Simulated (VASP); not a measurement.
Method: PBEsol GGA, VASP's PBE PAW potentials (set 64) (plane waves; VASP).

Input for VASP

### INCAR
```
# general
SYSTEM  = Br
PREC    = Accurate
ENCUT   = 400
LREAL   = .FALSE.   # projection in real space or not
LASPH   = .TRUE.   # aspherical one-centre terms
ICHARG  = 11   # fixed density

# electronic loop
EDIFF   = 1E-7   # SCF stop (eV)
NELM    = 100   # most electronic steps
ALGO    = Normal
LMAXMIX = 4

# smearing
ISMEAR  = 0   # Gaussian
SIGMA   = 0.05

# functional
GGA     = PS   # PBEsol

# output
LWAVE   = .FALSE.
LCHARG  = .FALSE.
LORBIT  = 11
```

POSCAR:
```
Br
2.2821710
  0.0000000000   0.9999999349   0.9999999349
  0.9999999349   0.0000000000   0.9999999349
  0.9999999349   0.9999999349   0.0000000000
Br
1
Cart
  0.0000000000   0.0000000000   0.0000000000
```

KPOINTS:
```
k-points along high-symmetry lines
15
Line-mode
Reciprocal
  0.000000   0.000000   0.000000 ! GAMMA
  0.500000   0.000000   0.500000 ! X

  0.500000   0.000000   0.500000 ! X
  0.625000   0.250000   0.625000 ! U

  0.375000   0.375000   0.750000 ! K
  0.000000   0.000000   0.000000 ! GAMMA

  0.000000   0.000000   0.000000 ! GAMMA
  0.500000   0.500000   0.500000 ! L

  0.500000   0.500000   0.500000 ! L
  0.500000   0.250000   0.750000 ! W

  0.500000   0.250000   0.750000 ! W
  0.500000   0.000000   0.500000 ! X
```

POTCAR, in this order: Br (PBE.64 set). Program: vasp_std. Read from the step before: CHGCAR.

Output of the run:

File OSZICAR:
```
       N       E                     dE             d eps       ncg     rms          rms(c)
DAV:   1     0.196517521874E+02    0.19652E+02   -0.26048E+03  1274   0.619E+02
DAV:   2    -0.706408744630E-01   -0.19722E+02   -0.18851E+02  1708   0.993E+01
DAV:   3    -0.564720796188E+00   -0.49408E+00   -0.48876E+00  1582   0.180E+01
DAV:   4    -0.565551128129E+00   -0.83033E-03   -0.83032E-03  2226   0.811E-01
DAV:   5    -0.565551207687E+00   -0.79558E-07   -0.79496E-07  1673   0.664E-03
DAV:   6    -0.565551207760E+00   -0.73214E-10   -0.13287E-09  2128   0.211E-04
   1 F= -.56555121E+00 E0= -.56492235E+00  d E =-.125772E-02
```

File OUTCAR:
```
 val. band max:        3.0982427840   @ k =   0.2143   0.2143   0.4286

 cond. band min:       3.1503725586   @ k =   0.2857   0.2857   0.2857



 k-point     1 :       0.0000    0.0000    0.0000
  band No.  band energies     occupation
      1     -13.4035      2.00000
      2       3.6517      0.00000
      3       3.6517      0.00000
      4       3.6517      0.00000
      5      10.9899      0.00000
      6      15.0767      0.00000
      7      15.0767      0.00000

 k-point     2 :       0.0357    0.0000    0.0357
  band No.  band energies     occupation
      1     -13.3809      2.00000
      2       3.5367      0.00000
      3       3.6116      0.00000
      4       3.6116      0.00000
      5      11.1280      0.00000
      6      14.8807      0.00000
      7      15.1553      0.00000

 k-point     3 :       0.0714    0.0000    0.0714
  band No.  band energies     occupation
      1     -13.3137      2.00000
      2       3.2181      0.05313
      3       3.4958      0.00000
      4       3.4958      0.00000
      5      11.5070      0.00000
      6      14.4027      0.00000
      7      15.3862      0.00000

 k-point     4 :       0.1071    0.0000    0.1071
  band No.  band energies     occupation
      1     -13.2032      2.00000
      2       2.7540      2.00000
      3       3.3168      0.00000
      4       3.3168      0.00000
      5      12.0314      0.00000
      6      13.8093      0.00000
      7      15.7559      0.00000

 k-point     5 :       0.1429    0.0000    0.1429
  band No.  band energies     occupation
      1     -13.0518      2.00000
      2       2.2024      2.00000
      3       3.0915      1.90025
      4       3.0915      1.90025
      5      12.5383      0.00000
      6      13.1952      0.00000
      7      16.2457      0.00000

 k-point     6 :       0.1786    0.0000    0.1786
  band No.  band energies     occupation
      1     -12.8630      2.00000
      2       1.6073      2.00000
...
```

The density is held fixed in this step, so its total energy and stress have no physical meaning. Br is a metal in this structure: bands 2 to 4 are empty at Γ and filled further out, so they cross the Fermi level. The "val. band max" and "cond. band min" lines only give the levels nearest to it on the sampled path, not the edges of a gap.

The structure was generated: Br was put into the fcc type (Fm-3m), which need not be its known phase. It was relaxed first, which changed the volume by -10 %.
